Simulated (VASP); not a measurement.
Calculation: PBE GGA, VASP's PBE PAW potentials (set 64) (plane waves; VASP).

Input for VASP

INCAR:
```
LCHARG = .False.
LREAL = .False.
ISMEAR = 0   ! Gaussian
PREC = Accurate
SIGMA = 0.05   ! width (eV)
LMAXMIX = 4   ! l cut-off of mixed one-centre charges
GGA = PE
ISIF = 3
NSW = 60
ALGO = Normal   ! blocked Davidson
EDIFFG = -0.01   ! ionic stop
IBRION = 2   ! conjugate gradients
SYSTEM = PbSe
NELM = 100   ! most electronic steps
EDIFF = 1E-6
ENCUT = 520
LWAVE = .False.
LASPH = .True.   ! aspherical one-centre terms
```

File POSCAR:
```
PbSe
1
    0.0000000000     3.0600000000     3.0600000000
    3.0600000000     0.0000000000     3.0600000000
    3.0600000000     3.0600000000     0.0000000000
Pb Se
1 1
Direct
  0.0000000000   0.0000000000   0.0000000000
  0.5000000000   0.5000000000   0.5000000000
```

### KPOINTS
```
Automatic mesh
0
Gamma
7 7 7
0 0 0
```

POTCAR, in this order: Pb_d Se (PBE.64 set). Program: vasp_std.

What VASP printed:

File OSZICAR:
```
       N       E                     dE             d eps       ncg     rms          rms(c)
DAV:   1     0.158335946570E+03    0.15834E+03   -0.95561E+03   560   0.144E+03
DAV:   2     0.380310984425E+01   -0.15453E+03   -0.15161E+03   596   0.351E+02
DAV:   3    -0.819679528655E+01   -0.12000E+02   -0.11887E+02   728   0.104E+02
DAV:   4    -0.845770847459E+01   -0.26091E+00   -0.26083E+00   616   0.188E+01
DAV:   5    -0.846663282945E+01   -0.89244E-02   -0.89243E-02   760   0.334E+00    0.278E+00
DAV:   6    -0.818108419315E+01    0.28555E+00   -0.75646E-01   788   0.696E+00    0.158E+00
DAV:   7    -0.817652201372E+01    0.45622E-02   -0.12739E-01   624   0.202E+00    0.864E-01
DAV:   8    -0.817989672991E+01   -0.33747E-02   -0.13692E-02   608   0.154E+00    0.160E-01
DAV:   9    -0.817945807564E+01    0.43865E-03   -0.25990E-03   828   0.601E-01    0.536E-02
DAV:  10    -0.817953589803E+01   -0.77822E-04   -0.21231E-04   596   0.109E-01    0.199E-02
DAV:  11    -0.817954221197E+01   -0.63139E-05   -0.74681E-05   742   0.100E-01    0.607E-03
DAV:  12    -0.817954238738E+01   -0.17542E-06   -0.44846E-06   692   0.168E-02
   1 F= -.81795424E+01 E0= -.81795424E+01  d E =-.817954E+01
       N       E                     dE             d eps       ncg     rms          rms(c)
DAV:   1    -0.886343420947E+01   -0.68389E+00   -0.22840E+01   686   0.928E+01    0.429E+00
DAV:   2    -0.829961738574E+01    0.56382E+00   -0.11612E+00   686   0.193E+01    0.164E+00
DAV:   3    -0.819667824627E+01    0.10294E+00   -0.46320E-01   686   0.116E+01    0.281E-01
DAV:   4    -0.819726844227E+01   -0.59020E-03   -0.10036E-02   566   0.114E+00    0.124E-01
DAV:   5    -0.819732439963E+01   -0.55957E-04   -0.26557E-03   668   0.752E-01    0.574E-02
DAV:   6    -0.819724755100E+01    0.76849E-04   -0.40407E-04   710   0.388E-01    0.944E-03
DAV:   7    -0.819724868196E+01   -0.11310E-05   -0.64218E-06   632   0.292E-02    0.455E-03
DAV:   8    -0.819725188285E+01   -0.32009E-05   -0.35477E-06   584   0.232E-02    0.141E-03
DAV:   9    -0.819725191824E+01   -0.35387E-07   -0.52616E-07   358   0.121E-02
   2 F= -.81972519E+01 E0= -.81972519E+01  d E =-.177095E-01
       N       E                     dE             d eps       ncg     rms          rms(c)
DAV:   1    -0.823951654041E+01   -0.42265E-01   -0.12748E+00   686   0.201E+01    0.107E+00
DAV:   2    -0.820472208872E+01    0.34794E-01   -0.70979E-02   686   0.490E+00    0.394E-01
DAV:   3    -0.819903981162E+01    0.56823E-02   -0.25760E-02   686   0.274E+00    0.752E-02
DAV:   4    -0.819912015890E+01   -0.80347E-04   -0.58069E-04   560   0.248E-01    0.279E-02
DAV:   5    -0.819913006073E+01   -0.99018E-05   -0.70013E-05   702   0.116E-01    0.147E-02
DAV:   6    -0.819913278353E+01   -0.27228E-05   -0.60539E-06   614   0.350E-02    0.205E-03
DAV:   7    -0.819913192913E+01    0.85440E-06   -0.43134E-07   292   0.824E-03
   3 F= -.81991319E+01 E0= -.81991319E+01  d E =-.195895E-01
```

**OUTCAR**
```
------------------------ aborting loop because EDIFF is reached ----------------------------------------
  FORCE on cell =-STRESS in cart. coord.  units (eV):
  Direction    XX          YY          ZZ          XY          YZ          ZX
  --------------------------------------------------------------------------------------
  Total        0.0073924      0.0073924      0.0073924      0.0000000      0.0000000      0.0000000
  in kB        0.1972921      0.1972921      0.1972921      0.0000000      0.0000000      0.0000000
  external PRESSURE =       0.1972921 kB  Pullay stress =       0.0000000 kB
  volume of cell :       60.03
      direct lattice vectors                 reciprocal lattice vectors
     0.000000000  3.107786646  3.107786646    -0.160886205  0.160886205  0.160886205
     3.107786646  0.000000000  3.107786646     0.160886205 -0.160886205  0.160886205
     3.107786646  3.107786646  0.000000000     0.160886205  0.160886205 -0.160886205
  FREE ENERGIE OF THE ION-ELECTRON SYSTEM (eV)
  ---------------------------------------------------
  free  energy   TOTEN  =        -8.1991319291 eV

  energy  without entropy=       -8.1991319291  energy(sigma->0) =       -8.19913193

 reached required accuracy - stopping structural energy minimisation
```
(Selected blocks of OUTCAR.)

**CONTCAR**
```
PbSe
   1.00000000000000
     0.0000000000000000    3.1077866463205619    3.1077866463205619
     3.1077866463205619    0.0000000000000000    3.1077866463205619
     3.1077866463205619    3.1077866463205619    0.0000000000000000
  Pb              Se
     1     1
Direct
     0.0000000000000000    0.0000000000000000    0.0000000000000000
     0.5000000000000000    0.5000000000000000    0.5000000000000000
```

File OUTCAR:
```
 val. band max:        4.2767515586   @ k =   0.4286   0.0000   0.0000

 cond. band min:       5.1898532744   @ k =   0.4286   0.0000   0.0000


 Fermi energy:         4.4965562711

 k-point     1 :       0.0000    0.0000    0.0000
  band No.  band energies     occupation
      1     -12.2560      2.00000
      2     -12.2560      2.00000
      3     -12.2560      2.00000
      4     -12.2500      2.00000
      5     -12.2500      2.00000
      6      -8.7040      2.00000
      7      -1.8622      2.00000
      8       2.8386      2.00000
      9       2.8386      2.00000
     10       2.8386      2.00000
     11       9.1218      0.00000
     12       9.1218      0.00000
     13       9.1218      0.00000
     14      11.1269      0.00000

 k-point     2 :       0.1429    0.0000    0.0000
  band No.  band energies     occupation
      1     -12.2557      2.00000
      2     -12.2557      2.00000
      3     -12.2553      2.00000
      4     -12.2490      2.00000
      5     -12.2490      2.00000
      6      -8.5630      2.00000
      7      -2.2880      2.00000
      8       2.8881      2.00000
      9       2.8881      2.00000
     10       3.1262      2.00000
     11       7.9088      0.00000
     12       8.3573      0.00000
     13       8.3573      0.00000
     14      10.9239      0.00000

 k-point     3 :       0.2857    0.0000    0.0000
  band No.  band energies     occupation
      1     -12.2632      2.00000
      2     -12.2632      2.00000
      3     -12.2540      2.00000
      4     -12.2381      2.00000
      5     -12.2381      2.00000
      6      -8.1928      2.00000
      7      -3.1878      2.00000
      8       3.0292      2.00000
      9       3.0292      2.00000
     10       3.6913      2.00000
     11       6.3275      0.00000
     12       7.1777      0.00000
     13       7.1777      0.00000
     14      11.2986      0.00000

 k-point     4 :       0.4286    0.0000    0.0000
  band No.  band energies     occupation
...
```

Energy and stress use the plane-wave basis of the starting cell. Unless said otherwise, spin-orbit coupling is left out, though it shifts the bands of the heavy elements here. The band edges printed are those on the 7×7×7 mesh, which misses the L point (0.5 0 0), where PbSe has its direct gap. The gap between them is therefore too wide.

The compound is PbSe in the rock salt structure. This run relaxes it. Symmetry was kept, so distortions that lower it aren't found.
